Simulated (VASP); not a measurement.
# LaN (P6_3mc) in VASP: single point with LDA

Aim: the single point of LaN with LDA.

Program: VASP 6.6.1. These are calculated values, not measurements. Logs are shortened: lines on timing, memory, paths and dates and some standing lists are left out, and cuts for length are marked.

**1. The cell of the first run**

It takes space group P6_3mc (No. 186, hexagonal). The conventional cell has a = 4.101 Å, b = 4.101 Å, c = 5.719 Å, α = 90.00°, β = 90.00°, γ = 120.00°. N (site symmetry 3m) has 4 La at 2.41 to 2.43 Å within 3.2 Å. Within 3.2 Å of La (site symmetry 3m) lie 4 N at 2.41 to 2.43 Å.

**2. Single point, LDA**

The input, INCAR:

```
SYSTEM = LaN
PREC = Accurate
ENCUT = 520
EDIFF = 1E-6
ISMEAR = 0
SIGMA = 0.01
LREAL = .FALSE.
LASPH = .TRUE.
NELM = 60
ALGO = Normal
ISIF = 2
LWAVE = .FALSE.
LCHARG = .FALSE.
GGA = CA
NBANDS = 42
```

The input, KPOINTS:

```
Automatic mesh
0
G
  8 5 5
  0 0 0
```

The input, POSCAR:

```
LaN
1.0
    4.1012684934      0.0000000000      0.0000000000
    0.0000000000      7.1035640422      0.0000000000
    0.0000000000      0.0000000000      5.7193949470
N La
4 4
Direct
    0.0000000000      0.3333316948      0.4013153318
    0.5000000000      0.8333316948      0.4013153318
    0.5000000000      0.1666683052      0.9013153318
    1.0000000000      0.6666683052      0.9013153318
    0.0000000000      0.3333319473     -0.0233153318
    0.5000000000      0.8333319473     -0.0233153318
    0.5000000000      0.1666680527      0.4766846682
    1.0000000000      0.6666680527      0.4766846682
```

Potentials or basis: VASP PAW LDA potentials, release 64 (N, La).

Run with:

```bash
$ cat potpaw_LDA.64/N/POTCAR potpaw_LDA.64/La/POTCAR > POTCAR
$ mpirun -np 1 vasp_std > vasp.out
```

OUTCAR:

```text
SYSTEM = LaN
   PREC = Accurate
   ENCUT = 520
   EDIFF = 1E-6
   ISMEAR = 0
   LREAL = .FALSE.
   LASPH = .TRUE.
   NELM = 60
   ISIF = 2
   GGA = CA

 ion  position               nearest neighbor table
   1  0.000  0.333  0.401-   7 2.41   7 2.41   8 2.41   5 2.43
   2  0.500  0.833  0.401-   8 2.41   8 2.41   7 2.41   6 2.43
   3  0.500  0.167  0.901-   5 2.41   5 2.41   6 2.41   7 2.43
   4  0.000  0.667  0.901-   6 2.41   6 2.41   5 2.41   8 2.43
   5  0.000  0.333  0.977-   3 2.41   3 2.41   4 2.41   1 2.43
   6  0.500  0.833  0.977-   4 2.41   4 2.41   3 2.41   2 2.43
   7  0.500  0.167  0.477-   1 2.41   1 2.41   2 2.41   3 2.43
   8  0.000  0.667  0.477-   2 2.41   2 2.41   1 2.41   4 2.43

  LATTYP: Found a simple orthorhombic cell.
 ALAT       =     4.1012684934
 B/A-ratio  =     1.3945429216
 C/A-ratio  =     1.7320407219

  Lattice vectors:

 A1 = (  -4.1012684934,   0.0000000000,   0.0000000000)
 A2 = (   0.0000000000,   0.0000000000,   5.7193949470)
 A3 = (   0.0000000000,   7.1035640422,   0.0000000000)

Analysis of symmetry for initial positions (statically):
=====================================================================
 Subroutine PRICEL returns following result:

  LATTYP: Found a hexagonal cell.
 ALAT       =     4.1012684934
 C/A-ratio  =     1.3945429216

  Lattice vectors:

 A1 = (  -4.1012684934,   0.0000000000,   0.0000000000)
 A2 = (   2.0506342467,  -3.5517820211,   0.0000000000)
 A3 = (   0.0000000000,   0.0000000000,   5.7193949470)

   2 primitive cells build up your supercell.

 Routine SETGRP: Setting up the symmetry group for a
 simple orthorhombic supercell.

 Subroutine GETGRP returns: Found  4 space group operations
 (whereof  2 operations were pure point group operations)
 out of a pool of  8 trial point group operations.

The static configuration has the point symmetry C_1h.
 The point group associated with its full space group is C_2v.

Analysis of symmetry for dynamics (positions and initial velocities):
=====================================================================
 Subroutine PRICEL returns following result:

  LATTYP: Found a hexagonal cell.
 ALAT       =     4.1012684934
 C/A-ratio  =     1.3945429216

  Lattice vectors:

 A1 = (  -4.1012684934,   0.0000000000,   0.0000000000)
[... 113 lines left out ...]
   LSORBIT =      F    spin-orbit coupling
   LASPH  =      T    aspherical Exc in radial PAW
   ENCUT  =  520.0 eV  38.22 Ry    6.18 a.u.   7.63 13.21 10.63*2*pi/ulx,y,z
   NELM   =     60;   NELMIN=  2; NELMDL= -5     # of ELM steps
   EDIFF  = 0.1E-05   stopping-criterion for ELM
   LREAL  =      F    real-space projection
   EDIFFG = 0.1E-04   stopping-criterion for IOM
   NSW    =      0    number of steps for IOM
   IBRION =     -1    ionic relax: 0-MD 1-quasi-New 2-CG
   NFREE  =      0    steps in history (QN), initial steepest desc. (CG)
   ISIF   =      2    stress and relaxation
   ISYM   =      2    0-nonsym 1-usesym 2-fastsym
   POTIM  = 0.5000    time-step for ionic-motion
   TEBEG  =    0.0;   TEEND  =   0.0 temperature during run
   PSTRESS=    0.0 pullay stress
   NELECT =      64.0000    total number of electrons
   NUPDOWN=      -1.0000    fix difference up-down
   EMIN   =  10.00;   EMAX   =-10.00  energy-range for DOS
   EFERMI =   0.00;   METHOD = LEGACY
   ISMEAR =     0;   SIGMA  =   0.01  broadening in eV -4-tet -1-fermi 0-gaus
   EFERMI_NEDOS =   21; number of points for ismear=-14 and -15
   IALGO  =     38    algorithm
   IMIX   =      4    mixing-type and parameters
     AMIX     =   0.40;   BMIX     =  1.00
     AMIX_MAG =   1.60;   BMIX_MAG =  1.00
  volume/ion in A,a.u.               =      20.83       140.56
  Fermi-wavevector in a.u.,A,eV,Ry     =   1.190017  2.248807 19.267772  1.416141
  Thomas-Fermi vector in A             =   2.326112
   LORBIT       =      0    0 simple, 1 ext, 2 COOP (PROOUT), +10 PAW based schemes
   GGA     = CA    functional components
   LHFCALC =     F    Hartree Fock is set to
   AEXX    =    0.0000 exact exchange contribution
   IVDW    =     0    specifies the selected vdW correction
   LEPSILON=     F    determine dielectric tensor
   LRPA    =     F    only Hartree local field effects (RPA)
 non-spin polarized calculation
 Gauss-broadening in eV      SIGMA  =   0.01
  energy-cutoff  :      520.00
  volume of cell :      166.63
 maximum number of plane-waves:      4510
 NGX is ok and might be reduce to    32
   NGX = 15   NGY = 27   NGZ = 21

 number of electron      64.0000000 magnetization

 Free energy of the ion-electron system (eV)
  ---------------------------------------------------
  ext. energy  EPLUGINS =         0.00000000
  ---------------------------------------------------
  free energy    TOTEN  =       -69.58567500 eV

  energy without entropy =      -69.58567500  energy(sigma->0) =      -69.58567500

 E-fermi :   6.8014     XC(G=0): -10.2008

 val. band max:        6.7354198221   @ k =   0.3750   0.0000   0.0000
 cond. band min:       7.6824508946   @ k =   0.0000   0.0000   0.0000
 fundamental gap:      0.9470310725
 Fermi energy:         6.8013988367

 k-point     1 :       0.0000    0.0000    0.0000
  band No.  band energies     occupation
      1     -24.3566      2.00000
      2     -24.1916      2.00000
      3     -24.0980      2.00000
      4     -24.0759      2.00000
      5      -9.6179      2.00000
      6      -9.4205      2.00000
[... 1069 lines left out ...]
     41      10.1241      0.00000
     42      10.1417      0.00000

 [... further k-points ...]
[... 5 lines left out ...]
  --------------------------------------------------------------------------------------
  -------------------------------------------------------------------------------------
  Total       -0.0375428     -0.0388361     -0.0534591      0.0000000      0.0000000      0.0000000
  in kB       -0.3609875     -0.3734231     -0.5140293      0.0000000      0.0000000      0.0000000
  external PRESSURE =      -0.4161467 kB  Pullay stress =       0.0000000 kB

 VOLUME and BASIS-vectors are now :
 -----------------------------------------------------------------------------
  energy-cutoff  :      520.00
  volume of cell :      166.63
      direct lattice vectors                 reciprocal lattice vectors
     4.101268493  0.000000000  0.000000000     0.243827002  0.000000000  0.000000000
     0.000000000  7.103564042  0.000000000     0.000000000  0.140774405  0.000000000
     0.000000000  0.000000000  5.719394947     0.000000000  0.000000000  0.174843670

 POSITION                                       TOTAL-FORCE (eV/Angst)
 -----------------------------------------------------------------------------------
      0.00000      2.36784      2.29528         0.000000      0.000019      0.002247
      2.05063      5.91963      2.29528        -0.000000      0.000019      0.002247
      2.05063      1.18394      5.15498         0.000000     -0.000019      0.002247
      0.00000      4.73572      5.15498         0.000000     -0.000019      0.002247
      0.00000      2.36784      5.58605         0.000000      0.000023     -0.002247
      2.05063      5.91963      5.58605        -0.000000      0.000023     -0.002247
      2.05063      1.18394      2.72635        -0.000000     -0.000023     -0.002247
      0.00000      4.73572      2.72635         0.000000     -0.000023     -0.002247
 -----------------------------------------------------------------------------------
    total drift:                                0.000000      0.000000     -0.002763

  FREE ENERGIE OF THE ION-ELECTRON SYSTEM (eV)
  ---------------------------------------------------
  free  energy   TOTEN  =       -69.5856750038 eV

  energy  without entropy=      -69.5856750038  energy(sigma->0) =      -69.58567500
```

Wall time 3.2 min (1 thread of Intel Xeon 6975P-C (Granite Rapids), shared host); peak memory 0.39 GiB.

Results:

- Free energy: -69.5857 eV
- Pressure: 0.0 GPa
- Band gap on the k mesh: 0.95 eV

Forces on the atoms (eV/Å):
```
N    0.000  0.000  0.002
N    0.000  0.000  0.002
N    0.000  0.000  0.002
N    0.000  0.000  0.002
La   0.000  0.000 -0.002
La   0.000  0.000 -0.002
La   0.000  0.000 -0.002
La   0.000  0.000 -0.002
```

Caveat: spin-orbit coupling is left out, which moves the levels of the heavy elements. A k mesh can miss the band edges.
